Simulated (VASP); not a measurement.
From VASP inputs to the unnamed code: GeSe (strained rocksalt)

INCAR

```
LCHARG = .FALSE.
NSW = 0
LREAL = .FALSE.
IBRION = -1
LWAVE = .FALSE.
ALGO = Normal
ENCUT = 520
EDIFF = 1E-7
PREC = Accurate
LASPH = .TRUE.
NELM = 120
ISIF = 2
METAGGA = R2SCAN
SIGMA = 0.02
NBANDS = 17
ISMEAR = -1
```

KPOINTS

```
KPOINTS created by Atomic Simulation Environment
0
Gamma
8 8 8
0 0 0
```

KPOINTS_OPT

```
special points
7
Reciprocal
0.0000000000 0.0000000000 0.0000000000 1
0.5000000000 0.0000000000 0.5000000000 1
0.6250000000 0.2500000000 0.6250000000 1
0.3750000000 0.3750000000 0.7500000000 1
0.5000000000 0.5000000000 0.5000000000 1
0.5000000000 0.2500000000 0.7500000000 1
-0.0079750000 0.0079750000 -0.5000000000 1
```

POSCAR

```
Ge Se
 1.0000000000000000
    -0.1007992281000000    2.7944180542999999    2.7944180542999999
     2.7944180542999999   -0.1007992281000000    2.7944180542999999
     2.7944180542999999    2.7944180542999999   -0.1007992281000000
 Ge  Se
   1   1
Cartesian
  0.0000000000000000  0.0000000000000000  0.0000000000000000
  2.7440184402499992  2.7440184402499992  2.7440184402499996
```

VASP ran with the recommended PBE PAW datasets (20 valence electrons in the cell).

**Question.** Translate these files to an unnamed-code input.

**Answer.** 

```yaml
crystal:
  lattice:
    - [-0.1007992281, 2.7944180543, 2.7944180543]
    - [2.7944180543, -0.1007992281, 2.7944180543]
    - [2.7944180543, 2.7944180543, -0.1007992281]
  atoms:
    - { symbol: Ge, position: [0.0, 0.0, 0.0] }
    - { symbol: Se, position: [0.5, 0.5, 0.5] }
kpoints:
  mp_grid: { grid: [8, 8, 8] }
  band_path:
    path:
      - [0.0, 0.0, 0.0]
      - [0.5, 0.0, 0.5]
      - [0.625, 0.25, 0.625]
      - [0.375, 0.375, 0.75]
      - [0.5, 0.5, 0.5]
      - [0.5, 0.25, 0.75]
      - [-0.007975, 0.007975, -0.5]
    npoints: 1
hamiltonian:
  xc: r2scan
scf:
  occupations: { method: fermi_dirac, width: 0.02 }
  n_extra_bands: 4
output:
  forces: true
  stress: true
  eigenvalues: true
```

Other inputs would serve too.

|  | VASP | unnamed code |
| --- | --- | --- |
| gap between bands v and c | -0.33 eV (bands overlap: a metal) | -0.32 eV (bands overlap: a metal) |
| least direct gap | 0.02 eV | 0.02 eV |
| pressure | -2.1 GPa | -2.1 GPa |

Datasets and cutoffs are each program's own. VASP's cell holds 20 valence electrons and the unnamed code's 30. The unnamed code's stress includes a Pulay correction; VASP's doesn't.

Cost: the r2SCAN single point behind this (2 atoms in its input) took 2.7 min of wall time on one MPI rank of Intel Xeon Platinum 8488C. Command: `mpirun -np 1 vasp_std`. The host was shared, so the time is rough.
